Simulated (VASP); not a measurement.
# Sc2AsP (CuAu-ordered zincblende type (invented)) (P-4m2) in VASP: further runs, part 2 of 2

VASP 6.6.1. Earlier steps stand in the parts before.

### Step 3. Single point, PBEsol

This run uses another cell than the first one, of 26.38 Å³/atom, 1.015 times its volume.

Input file INCAR:

```
  ALGO = Normal
  EDIFF = 1E-7
  ENCUT = 520
  GGA = PS
  ISIF = 2
  ISMEAR = 0
  LASPH = True
  LCHARG = False
  LREAL = False
  LWAVE = False
  NBANDS = 24
  NELM = 80
  PREC = Accurate
  SIGMA = 0.02
```

Input file KPOINTS:

```
k-points
0
Gamma
  6 6 4
```

Input file POSCAR:

```
Sc2AsP
1.0
    4.2185393630      0.0000000000      0.0000000000
    0.0000000000      4.2185393630      0.0000000000
    0.0000000000      0.0000000000      5.9288127340
P As Sc
1 1 2
Direct
    0.0000000000      0.0000000000      0.0000000000
    0.5000000000      0.5000000000      0.5000000000
    0.0000000000      0.5000000000      0.2405374296
    0.5000000000      0.0000000000      0.7594625704
```

Potentials or basis: VASP PAW PBE potentials, release 64 (P, As, Sc_sv).

Command:

```bash
cat potpaw_PBE.64/P/POTCAR potpaw_PBE.64/As/POTCAR potpaw_PBE.64/Sc_sv/POTCAR > POTCAR
mpirun -np 1 vasp_std > vasp.out
```

OUTCAR:

```text
EDIFF = 1E-7
   ENCUT = 520
   GGA = PS
   ISIF = 2
   ISMEAR = 0
   LASPH = True
   LREAL = False
   NELM = 80
   PREC = Accurate

 ion  position               nearest neighbor table
   1  0.000  0.000  0.000-   3 2.55   4 2.55   3 2.55   4 2.55
   2  0.500  0.500  0.500-   3 2.61   4 2.61   4 2.61   3 2.61
   3  0.000  0.500  0.241-   1 2.55   1 2.55   2 2.61   2 2.61
   4  0.500  0.000  0.759-   1 2.55   1 2.55   2 2.61   2 2.61

  LATTYP: Found a simple tetragonal cell.
 ALAT       =     4.2185393630
 C/A-ratio  =     1.4054183744

  Lattice vectors:

 A1 = (   4.2185393630,   0.0000000000,   0.0000000000)
 A2 = (   0.0000000000,   4.2185393630,   0.0000000000)
 A3 = (   0.0000000000,   0.0000000000,   5.9288127340)

Analysis of symmetry for initial positions (statically):
=====================================================================
 Subroutine PRICEL returns:
 Original cell was already a primitive cell.

 Routine SETGRP: Setting up the symmetry group for a
 simple tetragonal supercell.

 Subroutine GETGRP returns: Found  8 space group operations
 (whereof  8 operations were pure point group operations)
 out of a pool of 16 trial point group operations.

The static configuration has the point symmetry D_2d.

Analysis of symmetry for dynamics (positions and initial velocities):
=====================================================================
 Subroutine PRICEL returns:
 Original cell was already a primitive cell.

 Routine SETGRP: Setting up the symmetry group for a
 simple tetragonal supercell.

 Subroutine GETGRP returns: Found  8 space group operations
 (whereof  8 operations were pure point group operations)
 out of a pool of 16 trial point group operations.

The dynamic configuration has the point symmetry D_2d.

 Subroutine INISYM returns: Found  8 space group operations
 (whereof  8 operations are pure point group operations),
 and found     1 'primitive' translations

----------------------------------------------------------------------------------------

                                     Primitive cell

  volume of cell :     105.5096

  direct lattice vectors                    reciprocal lattice vectors
     4.218539363  0.000000000  0.000000000     0.237048873  0.000000000  0.000000000
     0.000000000  4.218539363  0.000000000     0.000000000  0.237048873  0.000000000
     0.000000000  0.000000000  5.928812734     0.000000000  0.000000000  0.168667834

  length of vectors
     4.218539363  4.218539363  5.928812734     0.237048873  0.237048873  0.168667834

  position of ions in fractional coordinates (direct lattice)
     0.000000000  0.000000000  0.000000000
     0.500000000  0.500000000  0.500000000
     0.000000000  0.500000000  0.240537430
     0.500000000  0.000000000  0.759462570

  ion indices of the primitive-cell ions
   primitive index   ion index
                 1           1
                 2           2
                 3           3
                 4           4

----------------------------------------------------------------------------------------

 KPOINTS: k-points

Automatic generation of k-mesh.
 Grid dimensions read from file:
 generate k-points for:    6    6    4

 Generating k-lattice:

  Cartesian coordinates                     Fractional coordinates (reciprocal lattice)
     0.039508145  0.000000000  0.000000000     0.166666667  0.000000000  0.000000000
     0.000000000  0.039508145  0.000000000     0.000000000  0.166666667  0.000000000
     0.000000000  0.000000000  0.042166958     0.000000000  0.000000000  0.250000000

  Length of vectors
     0.039508145  0.039508145  0.042166958

  Shift w.r.t. Gamma in fractional coordinates (k-lattice)
     0.000000000  0.000000000  0.000000000

 Subroutine IBZKPT returns following result:
 ===========================================

 Found     30 irreducible k-points:

 Following reciprocal coordinates:
            Coordinates               Weight
  0.000000  0.000000  0.000000      1.000000
  0.166667  0.000000  0.000000      4.000000
  0.333333  0.000000  0.000000      4.000000
  0.500000  0.000000  0.000000      2.000000
  0.166667  0.166667  0.000000      4.000000
  0.333333  0.166667  0.000000      8.000000
[... 16 lines left out ...]
  0.333333  0.000000  0.500000      4.000000
  0.500000  0.000000  0.500000      2.000000
 [... further k-points ...]
   k-points           NKPTS =     30   k-points in BZ     NKDIM =     30   number of bands    NBANDS=     24
   number of dos      NEDOS =    301   number of ions     NIONS =      4
   total plane-waves  NPLWV =  49152
   dimension x,y,z NGX =    32 NGY =   32 NGZ =   48
   dimension x,y,z NGXF=    64 NGYF=   64 NGZF=   96
   ions per type =               1   1   2
   NGX,Y,Z   is equivalent  to a cutoff of  12.61, 12.61, 13.46 a.u.
   NGXF,Y,Z  is equivalent  to a cutoff of  25.22, 25.22, 26.92 a.u.
 SYSTEM =  unknown system
   PREC   = accura    normal or accurate (medium, high low for compatibility)
   ISTART =      0    job   : 0-new  1-cont  2-samecut
   ICHARG =      2    charge: 1-file 2-atom 10-const
   ISPIN  =      1    spin polarized calculation?
   LNONCOLLINEAR =      F non collinear calculations
   LSORBIT =      F    spin-orbit coupling
   LASPH  =      T    aspherical Exc in radial PAW
   ENCUT  =  520.0 eV  38.22 Ry    6.18 a.u.   7.84  7.84 11.02*2*pi/ulx,y,z
   NELM   =     80;   NELMIN=  2; NELMDL= -5     # of ELM steps
   EDIFF  = 0.1E-06   stopping-criterion for ELM
   LREAL  =      F    real-space projection
   EDIFFG = 0.1E-05   stopping-criterion for IOM
   NSW    =      0    number of steps for IOM
   IBRION =     -1    ionic relax: 0-MD 1-quasi-New 2-CG
   NFREE  =      0    steps in history (QN), initial steepest desc. (CG)
   ISIF   =      2    stress and relaxation
   ISYM   =      2    0-nonsym 1-usesym 2-fastsym
   POTIM  = 0.5000    time-step for ionic-motion
   TEBEG  =    0.0;   TEEND  =   0.0 temperature during run
   PSTRESS=    0.0 pullay stress
   NELECT =      32.0000    total number of electrons
   NUPDOWN=      -1.0000    fix difference up-down
   EMIN   =  10.00;   EMAX   =-10.00  energy-range for DOS
   EFERMI =   0.00;   METHOD = LEGACY
   ISMEAR =     0;   SIGMA  =   0.02  broadening in eV -4-tet -1-fermi 0-gaus
   EFERMI_NEDOS =   21; number of points for ismear=-14 and -15
   IALGO  =     38    algorithm
   IMIX   =      4    mixing-type and parameters
     AMIX     =   0.40;   BMIX     =  1.00
     AMIX_MAG =   1.60;   BMIX_MAG =  1.00
  volume/ion in A,a.u.               =      26.38       178.00
  Fermi-wavevector in a.u.,A,eV,Ry     =   1.099919  2.078546 16.460635  1.209823
  Thomas-Fermi vector in A             =   2.236322
   LORBIT       =      0    0 simple, 1 ext, 2 COOP (PROOUT), +10 PAW based schemes
   GGA     = PS    functional components
   LHFCALC =     F    Hartree Fock is set to
   AEXX    =    0.0000 exact exchange contribution
   IVDW    =     0    specifies the selected vdW correction
   LEPSILON=     F    determine dielectric tensor
   LRPA    =     F    only Hartree local field effects (RPA)
 non-spin polarized calculation
 Gauss-broadening in eV      SIGMA  =   0.02
  energy-cutoff  :      520.00
  volume of cell :      105.51
 maximum number of plane-waves:      2864
 NGX is ok and might be reduce to    32
   NGX = 15   NGY = 15   NGZ = 23

 number of electron      32.0000003 magnetization

 Free energy of the ion-electron system (eV)
  ---------------------------------------------------
  ext. energy  EPLUGINS =         0.00000000
  ---------------------------------------------------
  free energy    TOTEN  =       -27.52482901 eV

  energy without entropy =      -27.52482901  energy(sigma->0) =      -27.52482901

 E-fermi :   1.9072     XC(G=0):  -9.0558

 val. band max:        1.6653104872   @ k =   0.0000   0.0000   0.0000
 cond. band min:       3.0150748506   @ k =   0.5000   0.5000   0.0000
 fundamental gap:      1.3497643634
 Fermi energy:         1.9072330836

 k-point     1 :       0.0000    0.0000    0.0000
  band No.  band energies     occupation
      1     -46.7179      2.00000
      2     -46.7145      2.00000
      3     -25.4734      2.00000
      4     -25.4500      2.00000
      5     -25.4500      2.00000
      6     -25.4322      2.00000
[... 16 lines left out ...]
     23       5.2857      0.00000
     24       5.5424      0.00000
[... 598 lines left out ...]
      2     -46.7154      2.00000
      3     -25.4794      2.00000
      4     -25.4650      2.00000
      5     -25.4465      2.00000
      6     -25.4405      2.00000
[... 16 lines left out ...]
     23       6.3057      0.00000
     24       6.3344      0.00000

 [... further k-points ...]
[... 5 lines left out ...]
  --------------------------------------------------------------------------------------
  -------------------------------------------------------------------------------------
  Total        0.0871865      0.0871865      0.0904735      0.0000000      0.0000000     -0.0000000
  in kB        1.3239385      1.3239385      1.3738528      0.0000000      0.0000000     -0.0000000
  external PRESSURE =       1.3405766 kB  Pullay stress =       0.0000000 kB

 VOLUME and BASIS-vectors are now :
 -----------------------------------------------------------------------------
  energy-cutoff  :      520.00
  volume of cell :      105.51
      direct lattice vectors                 reciprocal lattice vectors
     4.218539363  0.000000000  0.000000000     0.237048873  0.000000000  0.000000000
     0.000000000  4.218539363  0.000000000     0.000000000  0.237048873  0.000000000
     0.000000000  0.000000000  5.928812734     0.000000000  0.000000000  0.168667834

 POSITION                                       TOTAL-FORCE (eV/Angst)
 -----------------------------------------------------------------------------------
      0.00000      0.00000      0.00000        -0.000000     -0.000000      0.000000
      2.10927      2.10927      2.96441        -0.000000      0.000000      0.000000
      0.00000      2.10927      1.42610        -0.000000     -0.000000     -0.012748
      2.10927      0.00000      4.50271         0.000000     -0.000000      0.012748
 -----------------------------------------------------------------------------------
    total drift:                                0.000000      0.000000      0.000000

  FREE ENERGIE OF THE ION-ELECTRON SYSTEM (eV)
  ---------------------------------------------------
  free  energy   TOTEN  =       -27.5248290102 eV

  energy  without entropy=      -27.5248290102  energy(sigma->0) =      -27.52482901
```

OSZICAR:

```text
N       E                     dE             d eps       ncg     rms          rms(c)
DAV:   1     0.424944100401E+03    0.42494E+03   -0.13901E+04  1440   0.124E+03
DAV:   2     0.590484313255E+01   -0.41904E+03   -0.40716E+03  1880   0.479E+02
DAV:   3    -0.310536165368E+02   -0.36958E+02   -0.34752E+02  2440   0.158E+02
DAV:   4    -0.322623191692E+02   -0.12087E+01   -0.12047E+01  2352   0.243E+01
DAV:   5    -0.322798464429E+02   -0.17527E-01   -0.17521E-01  2192   0.340E+00    0.118E+01
DAV:   6    -0.275680125713E+02    0.47118E+01   -0.16329E+01  2336   0.316E+01    0.411E+00
DAV:   7    -0.275369250619E+02    0.31088E-01   -0.72838E-01  2432   0.562E+00    0.234E+00
DAV:   8    -0.275316426134E+02    0.52824E-02   -0.12454E-01  2192   0.385E+00    0.697E-01
DAV:   9    -0.275245984808E+02    0.70441E-02   -0.42927E-02  2328   0.199E+00    0.249E-01
DAV:  10    -0.275248564690E+02   -0.25799E-03   -0.23327E-03  2336   0.430E-01    0.143E-01
DAV:  11    -0.275248314005E+02    0.25069E-04   -0.52958E-04  2368   0.249E-01    0.249E-02
DAV:  12    -0.275248310214E+02    0.37912E-06   -0.12970E-04  2376   0.854E-02    0.132E-02
DAV:  13    -0.275248292865E+02    0.17349E-05   -0.31216E-05  2312   0.532E-02    0.465E-03
DAV:  14    -0.275248290140E+02    0.27255E-06   -0.42944E-06  2328   0.188E-02    0.103E-03
DAV:  15    -0.275248290102E+02    0.38071E-08   -0.14573E-07  1424   0.468E-03
   1 F= -.27524829E+02 E0= -.27524829E+02  d E =-.447440E-67
```

stdout:

```text
POSCAR found type information on POSCAR P AsSc
 POSCAR found :  3 types and       4 ions
 scaLAPACK will be used
 -----------------------------------------------------------------------------
|                                                                             |
|                                                                             |
|     You enforced a specific xc type in the INCAR file but a different       |
|     I HOPE YOU KNOW WHAT YOU ARE DOING!                                     |
|                                                                             |
 -----------------------------------------------------------------------------

 LDA part: xc-table for (Slater+PW92), standard interpolation
 POSCAR, INCAR and KPOINTS ok, starting setup
 FFT: planning ... GRIDC
 FFT: planning ... GRID_SOFT
 FFT: planning ... GRID
 WAVECAR not read
 entering main loop
```

Wall time 49 s (1 thread of Intel Xeon 6975P-C (Granite Rapids), shared host); peak memory 0.25 GiB.

What came out:

```
Free energy            : -27.5248 eV
Pressure               : 0.1 GPa
Largest force          : 0.013 eV/Å
Band gap on the k mesh : 1.35 eV, indirect (least direct gap 1.37 eV)
```

Forces on the atoms (eV/Å):
```
P    0.000  0.000  0.000
As   0.000  0.000  0.000
Sc   0.000  0.000 -0.013
Sc   0.000  0.000  0.013
```

Caveat: the PAW data sets were made with another functional, which shifts forces and pressure a little. A k mesh can miss the band edges.

### Step 4. Relaxation of the atoms, PBEsol (strain hydro of -0.005)

Input file INCAR:

```
  ALGO = Normal
  EDIFF = 1E-6
  EDIFFG = -0.002
  ENCUT = 520
  GGA = PS
  IBRION = 2
  ISIF = 2
  ISMEAR = 0
  LASPH = T
  LCHARG = F
  LREAL = F
  LWAVE = F
  NELM = 80
  NSW = 50
  PREC = Accurate
  SIGMA = 0.01
```

Input file KPOINTS:

```
k-points
0
Gamma
  4 4 4
```

Input file POSCAR:

```
Sc2AsP
1.0
    4.1974466662      0.0000000000      0.0000000000
    0.0000000000      4.1974466662      0.0000000000
    0.0000000000      0.0000000000      5.8991686703
P As Sc
1 1 2
Direct
    0.0000000000      0.0000000000      0.0000000000
    0.5000000000      0.5000000000      0.5000000000
    0.0000000000      0.5000000000      0.2405374296
    0.5000000000      0.0000000000      0.7594625704
```

Command:

```bash
cat potpaw_PBE.64/P/POTCAR potpaw_PBE.64/As/POTCAR potpaw_PBE.64/Sc_sv/POTCAR > POTCAR
mpirun -np 1 vasp_std > vasp.out
```

Wall time 33 s (1 thread of Intel Xeon 6975P-C (Granite Rapids), shared host); peak memory 0.23 GiB.

It converged, with:

* Free energy: -27.5182 eV
* Energy gained by relaxing: 0.0 meV/atom
* Ionic steps: 3
* Pressure after relaxing: 1.1 GPa
* Band gap on the k mesh: 1.33 eV, indirect (least direct gap 1.36 eV)

Final structure:
```
P As Sc
1.0
     4.19745    0.00000    0.00000
     0.00000    4.19745    0.00000
     0.00000    0.00000    5.89917
P As Sc
1 1 2
Direct
  0.00000 0.00000 0.00000
  0.50000 0.50000 0.50000
  0.00000 0.50000 0.24036
  0.50000 0.00000 0.75964
```

Levels at points of the mesh, in eV from the valence-band top:
| k point | band 13 | band 14 | band 15 | band 16 | band 17 | band 18 | band 19 | band 20 |
| --- | --- | --- | --- | --- | --- | --- | --- | --- |
| (0.00, 0.00, 0.00) | -0.65 | -0.58 | 0.00 | 0.00 | 1.43 | 2.80 | 2.85 | 3.13 |
| (0.50, 0.00, 0.00) | -0.96 | -0.88 | -0.46 | -0.05 | 2.46 | 2.64 | 2.75 | 2.88 |
| (0.50, 0.50, 0.00) | -0.04 | -0.04 | -0.03 | -0.03 | 1.33 | 1.52 | 3.09 | 3.09 |
| (0.00, 0.00, 0.50) | -0.56 | -0.56 | -0.21 | -0.21 | 1.99 | 2.12 | 3.02 | 3.21 |
| (0.50, 0.00, 0.50) | -0.54 | -0.35 | -0.32 | -0.18 | 2.98 | 3.08 | 3.09 | 3.11 |
| (0.50, 0.50, 0.50) | -1.12 | -1.12 | -0.22 | -0.20 | 1.46 | 1.66 | 2.70 | 2.70 |

Caveat: the cell differs from its parent crystal (strain hydro of -0.005); the PAW data sets were made with another functional, which shifts forces and pressure a little. A k mesh can miss the band edges.

### Step 5. Overview

| task | cell | k mesh | smearing | gap on the mesh (eV) | pressure (GPa) | largest force (eV/Å) |
| --- | --- | --- | --- | --- | --- | --- |
| single point | a = 4.197, b = 4.197, c = 5.899 Å, 4 atoms | 4 × 4 × 4 | gaussian 0.01 eV | 1.33 | 1.1 | 0.01 |
| single point | a = 4.219, b = 4.219, c = 5.929 Å, 4 atoms | 6 × 6 × 4 | gaussian 0.02 eV | 1.35 | 0.1 | 0.01 |
| relaxation of the atoms | atoms relaxed from a = 4.197, b = 4.197, c = 5.899 Å, 4 atoms | 4 × 4 × 4 | gaussian 0.01 eV | 1.33 | 1.1 | - |

Alike in all rows: level PBEsol; potentials or basis VASP PAW PBE potentials, release 64 (P, As, Sc_sv); no spin polarisation; cutoff (eV) 520.

Caveats: the PAW data sets were made with another functional, which shifts forces and pressure a little.

Absolute energies hang on the potentials; compare differences alone.
